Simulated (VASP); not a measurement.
Calculation: PBE GGA, VASP's PBE PAW potentials (set 64) (plane waves; VASP).

A VASP calculation is set up with these files.

### INCAR
```
ALGO=Normal
EDIFF=1E-6
ENCUT=400
GGA=PE
ISIF=2
ISMEAR=1
KGAMMA=.True.
KSPACING=0.6
LASPH=.True.
LCHARG=.False.
LMAXMIX=6
LREAL=.False.
LWAVE=.False.
NELM=100
PREC=Accurate
SIGMA=0.1
SYSTEM=PtTe2
```

File POSCAR:
```
PtTe2
1.0
  2.0150000000  -3.4900820000   0.0000000000
  2.0150000000   3.4900820000   0.0000000000
  0.0000000000   0.0000000000   5.2200000000
Te Pt
2 1
Cartesian
  2.0150000000   1.1633629934   1.3258800000
  2.0150000000  -1.1633629934   3.8941200000
  0.0000000000   0.0000000000   0.0000000000
```

POTCAR, in this order: Te Pt (PBE.64 set). Program: vasp_std.

The run wrote:

File OUTCAR:
```
 ion  position               nearest neighbor table
   1  0.333  0.667  0.254-   3 2.68   3 2.68   3 2.68   2 3.47   2 3.47   2 3.47   2 3.53   2 3.53
                             2 3.53
   2  0.667  0.333  0.746-   3 2.68   3 2.68   3 2.68   1 3.47   1 3.47   1 3.47   1 3.53   1 3.53
                             1 3.53
   3  0.000  0.000  0.000-   1 2.68   2 2.68   2 2.68   1 2.68   2 2.68   1 2.68
  LATTYP: Found a hexagonal cell.
 ALAT       =     4.0299996733
 C/A-ratio  =     1.2952854648
 Subroutine PRICEL returns:
 Original cell was already a primitive cell.
 Subroutine GETGRP returns: Found 12 space group operations
The static configuration has the point symmetry D_3d.
The dynamic configuration has the point symmetry D_3d.
 Subroutine INISYM returns: Found 12 space group operations
 Subroutine IBZKPT returns following result:
 Found      9 irreducible k-points:

 Following reciprocal coordinates:
            Coordinates               Weight
  0.000000  0.000000  0.000000      1.000000
  0.250000  0.000000  0.000000      6.000000
  0.500000  0.000000  0.000000      3.000000
  0.250000  0.250000  0.000000      6.000000
  0.000000  0.000000  0.333333      2.000000
  0.250000  0.000000  0.333333      6.000000
  0.000000  0.250000  0.333333      6.000000
  0.500000  0.000000  0.333333      6.000000
  0.250000  0.250000  0.333333     12.000000
   k-points           NKPTS =      9   k-points in BZ     NKDIM =      9   number of bands    NBANDS=     15
   number of dos      NEDOS =    301   number of ions     NIONS =      3
   total plane-waves  NPLWV =  28224
   dimension x,y,z NGX =    28 NGY =   28 NGZ =   36
   dimension x,y,z NGXF=    56 NGYF=   56 NGZF=   72
   ions per type =               2   1
   PREC   = accura    normal or accurate (medium, high low for compatibility)
   ISTART =      0    job   : 0-new  1-cont  2-samecut
   ICHARG =      2    charge: 1-file 2-atom 10-const
   ISPIN  =      1    spin polarized calculation?
   LNONCOLLINEAR =      F non collinear calculations
   LSORBIT =      F    spin-orbit coupling
   INIWAV =      1    electr: 0-lowe 1-rand  2-diag
   ENCUT  =  400.0 eV  29.40 Ry    5.42 a.u.   6.57  6.57  8.51*2*pi/ulx,y,z
   NELM   =    100;   NELMIN=  2; NELMDL= -5     # of ELM steps
   EDIFF  = 0.1E-05   stopping-criterion for ELM
   LREAL  =      F    real-space projection
   NLSPLINE    = F    spline interpolate recip. space projectors
   LMAXMIX     =    6 max onsite mixed and CHGCAR
   VOSKOWN=      0    Vosko Wilk Nusair interpolation
   EDIFFG = 0.1E-04   stopping-criterion for IOM
   NSW    =      0    number of steps for IOM
   NBLOCK =      1;   KBLOCK =      1    inner block; outer block
   IBRION =     -1    ionic relax: 0-MD 1-quasi-New 2-CG
   NFREE  =      0    steps in history (QN), initial steepest desc. (CG)
   ISIF   =      2    stress and relaxation
   ISYM   =      2    0-nonsym 1-usesym 2-fastsym
   TEIN   =    0.0    initial temperature
   TEBEG  =    0.0;   TEEND  =   0.0 temperature during run
   SMASS  =  -3.00    Nose mass-parameter (am)
   PSTRESS=    0.0 pullay stress
   NELECT =      22.0000    total number of electrons
   EFERMI =   0.00;   METHOD = LEGACY
   ISMEAR =     1;   SIGMA  =   0.10  broadening in eV -4-tet -1-fermi 0-gaus
   IALGO  =     38    algorithm
   LDIAG  =      T    sub-space diagonalisation (order eigenvalues)
   IMIX   =      4    mixing-type and parameters
     AMIX     =   0.40;   BMIX     =  1.00
     AMIX_MAG =   1.60;   BMIX_MAG =  1.00
     AMIN     =   0.10
   GGA     = PE    functional components
   VOSKOWN =     0    Vosko Wilk Nusair interpolation
   LHFCALC =     F    Hartree Fock is set to
   LHFONE  =     F    Hartree Fock one center treatment
   AEXX    =    0.0000 exact exchange contribution
   IVDW    =     0    specifies the selected vdW correction
...
```

OSZICAR:
```
       N       E                     dE             d eps       ncg     rms          rms(c)
DAV:   1     0.896544095440E+02    0.89654E+02   -0.82252E+03   278   0.100E+03
DAV:   2    -0.106092835785E+02   -0.10026E+03   -0.99181E+02   354   0.198E+02
DAV:   3    -0.139241898037E+02   -0.33149E+01   -0.33036E+01   319   0.382E+01
DAV:   4    -0.139658055296E+02   -0.41616E-01   -0.41648E-01   411   0.470E+00
DAV:   5    -0.139660298568E+02   -0.22433E-03   -0.22433E-03   347   0.276E-01    0.141E+01
DAV:   6    -0.136902213558E+02    0.27581E+00   -0.24375E+00   284   0.137E+01    0.920E+00
DAV:   7    -0.136034078967E+02    0.86813E-01   -0.58431E-01   277   0.736E+00    0.374E+00
DAV:   8    -0.135769401791E+02    0.26468E-01   -0.71149E-02   291   0.247E+00    0.907E-01
DAV:   9    -0.135757343858E+02    0.12058E-02   -0.98006E-03   326   0.855E-01    0.336E-01
DAV:  10    -0.135758095658E+02   -0.75180E-04   -0.11802E-03   341   0.264E-01    0.761E-02
DAV:  11    -0.135758012872E+02    0.82785E-05   -0.13313E-04   340   0.938E-02    0.402E-02
DAV:  12    -0.135758026819E+02   -0.13947E-05   -0.88190E-06   319   0.228E-02    0.296E-02
DAV:  13    -0.135758024406E+02    0.24127E-06   -0.37218E-06   319   0.145E-02
   1 F= -.13575802E+02 E0= -.13575352E+02  d E =-.135156E-02
```

OUTCAR:
```
------------------------ aborting loop because EDIFF is reached ----------------------------------------
  FORCE on cell =-STRESS in cart. coord.  units (eV):
  Direction    XX          YY          ZZ          XY          YZ          ZX
  --------------------------------------------------------------------------------------
  Total        2.8816931      2.8816924      1.9866862      0.0000000      0.0000000      0.0000000
  in kB       62.8850082     62.8849946     43.3539513      0.0000000      0.0000000      0.0000000
  external PRESSURE =      56.3746514 kB  Pullay stress =       0.0000000 kB
  volume of cell :       73.42
      direct lattice vectors                 reciprocal lattice vectors
     2.015000000 -3.490082000  0.000000000     0.248138958 -0.143263110  0.000000000
     2.015000000  3.490082000  0.000000000     0.248138958  0.143263110  0.000000000
     0.000000000  0.000000000  5.220000000     0.000000000  0.000000000  0.191570881
  FREE ENERGIE OF THE ION-ELECTRON SYSTEM (eV)
  ---------------------------------------------------
  free  energy   TOTEN  =       -13.5758024406 eV

  energy  without entropy=      -13.5744508799  energy(sigma->0) =      -13.57535192
```
(Selected blocks of OUTCAR.)

The compound is PtTe2 in the 1T layered structure. The cell was not relaxed at this level. The run is one of a series of settings (KGAMMA = .TRUE., KSPACING = 0.6, KPOINTS file removed against the base run), some of them coarse on purpose.
